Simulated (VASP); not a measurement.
# LaBi (F-43m) in VASP: settings compared, part 2 of 2

VASP 6.6.1.

## Step 3: Relaxation of cell and atoms, PBEsol

INCAR reads:

```
SYSTEM = LaBi
PREC = Accurate ; ENCUT = 500
EDIFF = 1E-7 ; ISMEAR = -1
SIGMA = 0.02 ; LREAL = .False.
LASPH = .True. ; NELM = 200
ALGO = Normal ; ISIF = 3
LWAVE = .False. ; LCHARG = .False.
GGA = PS ; IBRION = 2
NSW = 80 ; EDIFFG = -0.005
GGA_COMPAT = .False. ; NELMIN = 4
LMAXMIX = 6
```

KPOINTS reads:

```
Automatic mesh
0
Gamma
  6 6 6
  0 0 0
```

POSCAR reads:

```
LaBi
1.0
    0.0000000000      3.7040056610      3.7040056610
    3.7040056610      0.0000000000      3.7040056610
    3.7040056610      3.7040056610      0.0000000000
La Bi
1 1
Direct
    0.0000000000      0.0000000000      0.0000000000
    0.2500000000      0.2500000000      0.2500000000
```

Potentials or basis: VASP PAW PBE potentials, release 64 (La, Bi_d).

The run is started by

```bash
$ cat potpaw_PBE.64/La/POTCAR potpaw_PBE.64/Bi_d/POTCAR > POTCAR
$ mpirun -np 1 vasp_std > vasp.out
```

OUTCAR:

```text
SYSTEM = LaBi
   PREC = Accurate
   ENCUT = 500
   EDIFF = 1E-7
   ISMEAR = -1
   LREAL = .False.
   LASPH = .True.
   NELM = 200
   ISIF = 3
   GGA = PS
   IBRION = 2
   NSW = 80
   EDIFFG = -0.005
   NELMIN = 4

 ion  position               nearest neighbor table
   1  0.000  0.000  0.000-   2 3.21   2 3.21   2 3.21   2 3.21
   2  0.250  0.250  0.250-   1 3.21   1 3.21   1 3.21   1 3.21

  LATTYP: Found a face centered cubic cell.
 ALAT       =     7.4080113220

  Lattice vectors:

 A1 = (   0.0000000000,   3.7040056610,   3.7040056610)
 A2 = (   3.7040056610,   0.0000000000,   3.7040056610)
 A3 = (   3.7040056610,   3.7040056610,   0.0000000000)

Analysis of symmetry for initial positions (statically):
=====================================================================
 Subroutine PRICEL returns:
 Original cell was already a primitive cell.

 Routine SETGRP: Setting up the symmetry group for a
 face centered cubic supercell.

 Subroutine GETGRP returns: Found 24 space group operations
 (whereof 24 operations were pure point group operations)
 out of a pool of 48 trial point group operations.

The static configuration has the point symmetry T_d .

Analysis of symmetry for dynamics (positions and initial velocities):
[... 154 lines left out ...]

  FORCE on cell =-STRESS in cart. coord.  units (eV):
  Direction    XX          YY          ZZ          XY          YZ          ZX
  --------------------------------------------------------------------------------------
  -------------------------------------------------------------------------------------
  Total       -0.8856615     -0.8856615     -0.8856615      0.0000000      0.0000000      0.0000000
  in kB      -13.9615437    -13.9615437    -13.9615437      0.0000000      0.0000000      0.0000000
  external PRESSURE =     -13.9615437 kB  Pullay stress =       0.0000000 kB
[... 23 lines left out ...]
--------------------------------------- Ionic step        2  -------------------------------------------

 number of electron      25.9999994 magnetization

 E-fermi :   4.2282     XC(G=0):  -8.2039

 val. band max:        3.7137757441   @ k =  -0.3333   0.5000   0.1667
 cond. band min:       4.8595546365   @ k =  -0.3333   0.5000   0.1667
 fundamental gap:      1.1457788924
 Fermi energy:         4.2281830008

 k-point     1 :       0.0000    0.0000    0.0000
  band No.  band energies     occupation
      1     -28.8835      2.00000
      2     -17.2829      2.00000
      3     -17.2829      2.00000
      4     -17.2829      2.00000
      5     -17.2240      2.00000
      6     -17.2240      2.00000
[... 344 lines left out ...]
--------------------------------------- Ionic step        3  -------------------------------------------

 number of electron      25.9999996 magnetization

 Free energy of the ion-electron system (eV)
  ---------------------------------------------------
  ext. energy  EPLUGINS =         0.00000000
  ---------------------------------------------------
  free energy    TOTEN  =       -10.51952287 eV

  energy without entropy =      -10.51952287  energy(sigma->0) =      -10.51952287

 E-fermi :   4.0348     XC(G=0):  -8.1351

 val. band max:        3.5767864996   @ k =  -0.3333   0.5000   0.1667
 cond. band min:       4.7416936594   @ k =  -0.3333   0.5000   0.1667
 fundamental gap:      1.1649071598
 Fermi energy:         4.0347598907

 k-point     1 :       0.0000    0.0000    0.0000
  band No.  band energies     occupation
      1     -29.0567      2.00000
      2     -17.3935      2.00000
      3     -17.3935      2.00000
      4     -17.3935      2.00000
      5     -17.3382      2.00000
      6     -17.3382      2.00000
[... 338 lines left out ...]
  FREE ENERGIE OF THE ION-ELECTRON SYSTEM (eV)
  ---------------------------------------------------
  free  energy   TOTEN  =       -10.5195228727 eV

  energy  without entropy=      -10.5195228727  energy(sigma->0) =      -10.51952287

 reached required accuracy - stopping structural energy minimisation
```

OSZICAR:

```text
N       E                     dE             d eps       ncg     rms          rms(c)
[... 40 lines left out ...]
DAV:   5    -0.105195113942E+02   -0.23512E-04   -0.65707E-04   997   0.226E-01    0.238E-02
DAV:   6    -0.105195171326E+02   -0.57384E-05   -0.56876E-05   934   0.869E-02    0.172E-02
DAV:   7    -0.105195181916E+02   -0.10590E-05   -0.32495E-05   888   0.468E-02    0.955E-03
DAV:   8    -0.105195207761E+02   -0.25845E-05   -0.19527E-05   910   0.307E-02    0.495E-03
DAV:   9    -0.105195221161E+02   -0.13400E-05   -0.70300E-06   911   0.179E-02    0.235E-03
DAV:  10    -0.105195227254E+02   -0.60935E-06   -0.49448E-06   928   0.140E-02    0.613E-04
DAV:  11    -0.105195228686E+02   -0.14319E-06   -0.11436E-06  1030   0.569E-03    0.382E-04
DAV:  12    -0.105195228727E+02   -0.40454E-08   -0.13255E-07   735   0.290E-03
   3 F= -.10519523E+02 E0= -.10519523E+02  d E =-.213044E-01
```

CONTCAR:

```text
LaBi
   1.00000000000000
     0.0000000000000000    3.6459851756184078    3.6459851756184078
     3.6459851756184078    0.0000000000000000    3.6459851756184078
     3.6459851756184078    3.6459851756184078    0.0000000000000000
  La              Bi
     1     1
Direct
     0.0000000000000000    0.0000000000000000    0.0000000000000000
     0.2500000000000000    0.2500000000000000    0.2500000000000000

  0.00000000E+00  0.00000000E+00  0.00000000E+00
  0.00000000E+00  0.00000000E+00  0.00000000E+00
```

Wall time 3.1 min (1 thread of Intel Xeon (Emerald Rapids), shared host); peak memory 0.26 GiB.

Results:

| Property | Result |
| --- | --- |
| Free energy | -10.5195 eV |
| Relaxed volume | 48.47 Å³/atom |
| Relaxed cell | a = 5.156 Å, b = 5.156 Å, c = 5.156 Å, α = 60.00°, β = 60.00°, γ = 60.00° |
| Space group after relaxing (to 0.1 Å) | F-43m (No. 216) |
| Energy gained by relaxing | 10.7 meV/atom |
| Ionic steps | 3 |
| Pressure after relaxing | 0.0 GPa |
| Band gap on the k mesh | 1.16 eV |

Step by step:
```tsv
step	energy change (eV)	largest force (eV/Å)	pressure (GPa)	volume (Å³)
1	0.0000	0.0000	-1.40	101.64
2	-0.0183	0.0000	0.59	95.26
3	-0.0213	0.0000	0.00	96.93
```

Final structure:
```xyz
2
Lattice="0.0000 3.6460 3.6460 3.6460 0.0000 3.6460 3.6460 3.6460 0.0000" Properties=species:S:1:pos:R:3 pbc="T T T"
La    0.0000    0.0000    0.0000
Bi    1.8230    1.8230    1.8230
```

Levels at points of the mesh, in eV from the valence-band top:
| k point | band 11 | band 12 | band 13 | band 14 | band 15 | band 16 |
| --- | --- | --- | --- | --- | --- | --- |
| (0.00, 0.00, 0.00) | -0.96 | -0.96 | -0.96 | 1.25 | 2.14 | 2.14 |
| (0.50, 0.00, 0.00) | -1.34 | -0.65 | -0.65 | 1.94 | 2.06 | 2.06 |
| (0.50, 0.50, 0.00) | -1.81 | -0.02 | -0.02 | 1.20 | 2.05 | 2.11 |

Caveat: the structure was generated, so it needn't be the stable form of LaBi; the PAW data sets were made with another functional, which shifts forces and pressure a little; spin-orbit coupling is left out, which moves the levels of the heavy elements. A k mesh can miss the band edges.

## Step 4: Relaxation of cell and atoms, PBE

This run uses another cell than the first one, of 64.17 Å³/atom.

INCAR reads:

```
SYSTEM = LaBi
ALGO = Normal
EDIFF = 1E-7
EDIFFG = -0.005
ENCUT = 500
GGA = PE
GGA_COMPAT = .FALSE.
IBRION = 2
ISIF = 3
ISMEAR = -1
LASPH = .TRUE.
LCHARG = .FALSE.
LMAXMIX = 6
LREAL = .FALSE.
LWAVE = .FALSE.
NELM = 200
NELMIN = 4
NSW = 80
PREC = Accurate
SIGMA = 0.02
```

KPOINTS reads:

```
k-points
0
G
  6 6 6
  0 0 0
```

POSCAR reads:

```
LaBi
1.0
    0.0000000000      4.0035777067      4.0035777067
    4.0035777067      0.0000000000      4.0035777067
    4.0035777067      4.0035777067      0.0000000000
La Bi
1 1
Direct
    0.0000000000      0.0000000000      0.0000000000
    0.2500000000      0.2500000000      0.2500000000
```

The run is started by

```bash
$ cat potpaw_PBE.64/La/POTCAR potpaw_PBE.64/Bi_d/POTCAR > POTCAR
$ mpirun -np 1 vasp_std > vasp.out
```

Run time: 7 min. Hardware: 1 thread of Intel Xeon 8481C, shared host; peak memory 0.3 GiB.

The run converged. Its results:

```
Free energy                           : -9.8417 eV
Relaxed volume                        : 50.72 Å³/atom
Relaxed cell                          : a = 5.235 Å, b = 5.235 Å, c = 5.235 Å, α = 60.00°, β = 60.00°, γ = 60.00°
Space group after relaxing (to 0.1 Å) : F-43m (No. 216)
Energy gained by relaxing             : 219.6 meV/atom
Ionic steps                           : 16
Pressure after relaxing               : 0.0 GPa
Band gap on the k mesh                : 1.26 eV
```

Step by step:
| step | energy change (eV) | largest force (eV/Å) | pressure (GPa) | volume (Å³) |
| --- | --- | --- | --- | --- |
| 1 | 0.0000 | 0.0000 | -4.26 | 128.34 |
| 2 | -0.4344 | 0.0000 | 0.70 | 99.18 |
| 3 | -0.4392 | 0.0000 | 0.02 | 101.36 |
| 4 | -0.4390 | 0.0000 | -0.13 | 101.86 |
| 5 | -0.4390 | 0.0000 | -0.12 | 101.85 |
| 6 | -0.4391 | 0.0000 | -0.11 | 101.80 |
| 7 | -0.4391 | 0.0000 | -0.11 | 101.80 |
| 8 | -0.4391 | 0.0000 | -0.11 | 101.80 |
| 9 | -0.4391 | 0.0000 | -0.11 | 101.80 |
| 10 | -0.4391 | 0.0000 | -0.10 | 101.79 |
| 11 | -0.4391 | 0.0000 | -0.10 | 101.77 |
| 12 | -0.4391 | 0.0000 | -0.09 | 101.74 |
| 13 | -0.4391 | 0.0000 | -0.07 | 101.67 |
| 14 | -0.4392 | 0.0000 | -0.03 | 101.55 |
| 15 | -0.4392 | 0.0000 | 0.04 | 101.29 |
| 16 | -0.4392 | 0.0000 | 0.00 | 101.44 |

Final structure:
```yaml
crystal:
  lattice:
    - [0.00000, 3.70161, 3.70161]
    - [3.70161, 0.00000, 3.70161]
    - [3.70161, 3.70161, 0.00000]
  atoms:
    - { symbol: La, position: [0.00000, 0.00000, 0.00000] }
    - { symbol: Bi, position: [0.25000, 0.25000, 0.25000] }
```

Levels at points of the mesh, in eV from the valence-band top:
```tsv
k point	band 9	band 10	band 11	band 12	band 13	band 14	band 15	band 16	band 17
(0.00, 0.00, 0.00)	-16.39	-9.38	-0.87	-0.87	-0.87	1.28	2.00	2.00	2.00
(0.50, 0.00, 0.00)	-16.41	-9.05	-1.25	-0.58	-0.58	1.85	1.93	1.94	1.94
(0.50, 0.50, 0.00)	-16.43	-8.94	-1.67	-0.01	-0.01	1.29	1.93	1.97	2.01
```

Caveat: the volume moved by over 15 % at a fixed basis, so the end points are rough; the structure was generated, so it needn't be the stable form of LaBi; spin-orbit coupling is left out, which moves the levels of the heavy elements.

## Step 5: Summary

| level | potentials or basis | cell | gap on the mesh (eV) | pressure (GPa) | relaxed volume (Å³/atom) |
| --- | --- | --- | --- | --- | --- |
| LDA | VASP PAW LDA potentials, release 64 (La, Bi_d) | relaxed from a = 5.238 Å, angles 60.0°, 2 atoms | 1.13 | 0.0 | 47.23 |
| PBEsol | VASP PAW PBE potentials, release 64 (La, Bi_d) | relaxed from a = 5.238 Å, angles 60.0°, 2 atoms | 1.16 | 0.0 | 48.47 |
| PBE | VASP PAW PBE potentials, release 64 (La, Bi_d) | relaxed from a = 5.662 Å, angles 60.0°, 2 atoms | 1.26 | 0.0 | 50.72 |

Alike in all rows: task relaxation of cell and atoms; no spin polarisation; k mesh 6 × 6 × 6; cutoff (eV) 500; smearing fermi-dirac 0.02 eV.

Caveats: the structure was generated, so it needn't be the stable form of LaBi; spin-orbit coupling is left out, which moves the levels of the heavy elements; the PAW data sets were made with another functional, which shifts forces and pressure a little (at least some runs); the volume moved by over 15 % at a fixed basis, so the end points are rough (at least some runs).

Total energies depend on the potentials used, so only differences within one code and one set of settings carry meaning.
